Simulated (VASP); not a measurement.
# FeSb (P6/mmm) in VASP: notebook, part 2 of 3

VASP 6.6.1. Earlier steps stand in the parts before.

## (3) Single point, PBE, collinear spin, ferromagnetic start

This run uses another cell than the first one, of 21.34 Å³/atom.

Contents of INCAR:

```
ALGO = Normal ; EDIFF = 1E-7
ENCUT = 520 ; GGA = PE
ISIF = 2 ; ISMEAR = 0
ISPIN = 2 ; LASPH = T
LCHARG = F ; LMAXMIX = 4
LORBIT = 11 ; LREAL = F
LWAVE = F ; MAGMOM = 4 0
NBANDS = 18 ; NELM = 150
PREC = Accurate ; SIGMA = 0.1
```

Contents of KPOINTS:

```
k-points
0
Gamma
  6 6 4
```

Contents of POSCAR:

```
FeSb
1.0
    3.2870256900      0.0000000000      0.0000000000
   -1.6435128500      2.8466477500      0.0000000000
    0.0000000000      0.0000000000      4.5604445100
Fe Sb
1 1
Direct
    0.0000000000      0.0000000000      0.0000000000
    0.0000000000      0.0000000000      0.5000000000
```

Potentials or basis: VASP PAW PBE potentials, release 64 (Fe, Sb).

On the command line:

```sh
> cat potpaw_PBE.64/Fe/POTCAR potpaw_PBE.64/Sb/POTCAR > POTCAR
> mpirun -np 1 vasp_std > vasp.out
```

OUTCAR:

```text
EDIFF = 1E-7
   ENCUT = 520
   GGA = PE
   ISIF = 2
   ISMEAR = 0
   ISPIN = 2
   LASPH = T
   LORBIT = 11
   LREAL = F
   NELM = 150
   PREC = Accurate

 ion  position               nearest neighbor table
   1  0.000  0.000  0.000-   2 2.28   2 2.28
   2  0.000  0.000  0.500-   1 2.28   1 2.28

  LATTYP: Found a hexagonal cell.
 ALAT       =     3.2870256900
 C/A-ratio  =     1.3874076263

  Lattice vectors:

 A1 = (   3.2870256900,   0.0000000000,   0.0000000000)
 A2 = (  -1.6435128500,   2.8466477500,   0.0000000000)
 A3 = (   0.0000000000,   0.0000000000,   4.5604445100)

Analysis of symmetry for initial positions (statically):
=====================================================================
 Subroutine PRICEL returns:
 Original cell was already a primitive cell.

 Routine SETGRP: Setting up the symmetry group for a
 hexagonal supercell.

 Subroutine GETGRP returns: Found 24 space group operations
 (whereof 24 operations were pure point group operations)
 out of a pool of 24 trial point group operations.

The static configuration has the point symmetry D_6h.

Analysis of symmetry for dynamics (positions and initial velocities):
=====================================================================
 Subroutine PRICEL returns:
 Original cell was already a primitive cell.

 Routine SETGRP: Setting up the symmetry group for a
 hexagonal supercell.

 Subroutine GETGRP returns: Found 24 space group operations
 (whereof 24 operations were pure point group operations)
 out of a pool of 24 trial point group operations.

The dynamic configuration has the point symmetry D_6h.

Analysis of structural, dynamic, and magnetic symmetry:
[... 146 lines left out ...]

 Free energy of the ion-electron system (eV)
  ---------------------------------------------------
  ext. energy  EPLUGINS =         0.00000000
  ---------------------------------------------------
  free energy    TOTEN  =        -9.95372740 eV

  energy without entropy =       -9.93923528  energy(sigma->0) =       -9.94648134

 E-fermi :   6.3795     XC(G=0): -10.4802

 val. band max:        6.3785710879   @ k =   0.3333  -0.0000   0.0000
 cond. band min:       6.3973192728   @ k =   0.1667   0.1667   0.0000
 fundamental gap:      0.0187481849
 Fermi energy:         6.3795470370

 spin component 1

 k-point     1 :       0.0000    0.0000    0.0000
  band No.  band energies     occupation
      1      -5.7154      1.00000
      2       3.2292      1.00000
      3       3.3266      1.00000
      4       4.1900      1.00000
      5       4.1900      1.00000
      6       4.6044      1.00000
[... 417 lines left out ...]
      4       2.3111      1.00000
      5       4.1109      1.00000
      6       4.1109      1.00000
[... 10 lines left out ...]
     17      20.6406      0.00000
     18      21.7571      0.00000
 Fermi energy:         6.3795470370

 spin component 2

 k-point     1 :       0.0000    0.0000    0.0000
  band No.  band energies     occupation
      1      -5.7115      1.00000
      2       3.1755      1.00000
      3       4.4538      1.00000
      4       6.6645      0.00003
      5       6.6645      0.00003
      6       6.7293      0.00000
[... 418 lines left out ...]
      5       6.1227      0.99986
      6       6.1227      0.99986
[... 10 lines left out ...]
     17      20.6595      0.00000
     18      21.9630      0.00000

------------------------ aborting loop because EDIFF is reached ----------------------------------------

  FORCE on cell =-STRESS in cart. coord.  units (eV):
  Direction    XX          YY          ZZ          XY          YZ          ZX
  --------------------------------------------------------------------------------------
  -------------------------------------------------------------------------------------
  Total       -0.8175641     -0.8175641     10.4711020      0.0000000      0.0000000      0.0000000
  in kB      -30.6964656    -30.6964656    393.1506246      0.0000001      0.0000000      0.0000000
  external PRESSURE =     110.5858978 kB  Pullay stress =       0.0000000 kB

 VOLUME and BASIS-vectors are now :
 -----------------------------------------------------------------------------
  energy-cutoff  :      520.00
  volume of cell :       42.67
      direct lattice vectors                 reciprocal lattice vectors
     3.287025690  0.000000000  0.000000000     0.304226402  0.175645196  0.000000000
    -1.643512850  2.846647750  0.000000000     0.000000000  0.351290391  0.000000000
     0.000000000  0.000000000  4.560444510     0.000000000  0.000000000  0.219276870

 POSITION                                       TOTAL-FORCE (eV/Angst)
 -----------------------------------------------------------------------------------
      0.00000      0.00000      0.00000         0.000000      0.000000      0.000000
      0.00000      0.00000      2.28022         0.000000      0.000000      0.000000
 -----------------------------------------------------------------------------------
    total drift:                                0.000000      0.000000     -0.000000

  FREE ENERGIE OF THE ION-ELECTRON SYSTEM (eV)
  ---------------------------------------------------
  free  energy   TOTEN  =        -9.9537273987 eV

  energy  without entropy=       -9.9392352750  energy(sigma->0) =       -9.94648134

 total charge

# of ion       s       p       d       tot
------------------------------------------
    1        0.401   0.373   6.325   7.099
    2        1.204   1.281   0.064   2.550
--------------------------------------------------
tot          1.605   1.654   6.389   9.648

 magnetization (x)

# of ion       s       p       d       tot
------------------------------------------
    1        0.029   0.001   2.380   2.410
    2       -0.010  -0.035  -0.004  -0.049
--------------------------------------------------
tot          0.019  -0.034   2.376   2.361
```

OSZICAR:

```text
N       E                     dE             d eps       ncg     rms          rms(c)
DAV:   1     0.547944369432E+02    0.54794E+02   -0.51110E+03  1552   0.652E+02
DAV:   2    -0.772628195757E+01   -0.62521E+02   -0.54099E+02  1542   0.142E+02
DAV:   3    -0.107828013610E+02   -0.30565E+01   -0.29828E+01  1854   0.368E+01
DAV:   4    -0.108273929010E+02   -0.44592E-01   -0.44556E-01  1880   0.410E+00
DAV:   5    -0.108284586589E+02   -0.10658E-02   -0.10657E-02  1842   0.741E-01    0.107E+01
DAV:   6    -0.136789318297E+02   -0.28505E+01   -0.24067E+01  1858   0.569E+01    0.233E+01
DAV:   7    -0.100100448852E+02    0.36689E+01   -0.14994E+01  1916   0.407E+01    0.311E+00
DAV:   8    -0.997267094889E+01    0.37374E-01   -0.25062E-01  1976   0.374E+00    0.191E+00
DAV:   9    -0.995547266021E+01    0.17198E-01   -0.73433E-02  1868   0.229E+00    0.832E-01
DAV:  10    -0.995449594899E+01    0.97671E-03   -0.45214E-03  1866   0.596E-01    0.363E-01
DAV:  11    -0.995412345779E+01    0.37249E-03   -0.32059E-03  2034   0.367E-01    0.289E-01
DAV:  12    -0.995376622810E+01    0.35723E-03   -0.76386E-04  2048   0.205E-01    0.876E-02
DAV:  13    -0.995375762440E+01    0.86037E-05   -0.73669E-05  2000   0.778E-02    0.650E-02
DAV:  14    -0.995372769963E+01    0.29925E-04   -0.68449E-05  2010   0.462E-02    0.175E-02
DAV:  15    -0.995372859143E+01   -0.89180E-06   -0.52888E-06  1854   0.178E-02    0.131E-02
DAV:  16    -0.995372761806E+01    0.97337E-06   -0.24761E-06  1868   0.134E-02    0.315E-03
DAV:  17    -0.995372748688E+01    0.13118E-06   -0.22598E-07  1546   0.393E-03    0.172E-03
DAV:  18    -0.995372739874E+01    0.88139E-07   -0.45138E-08   894   0.186E-03
   1 F= -.99537274E+01 E0= -.99464813E+01  d E =-.144921E-01  mag=     2.3302
```

It took 41 s on 1 thread of Intel Xeon Platinum 8375C at 2.90GHz (Ice Lake), shared host; peak memory 0.18 GiB.

What came out:

* Free energy: -9.9537 eV
* Pressure: 11.1 GPa
* Net moment: 2.33 μB per cell
* Site moments: Fe +2.41; Sb -0.05 μB
* Valence electrons inside the program's atomic spheres: Fe 7.10; Sb 2.55

Caveat: the k points lie up to 0.37 Å⁻¹ apart; spin-orbit coupling is left out, which moves the levels of the heavy elements; a cell with one magnetic atom can't hold antiferromagnetic order, which such compounds often take.

[end of part 2 of 3]
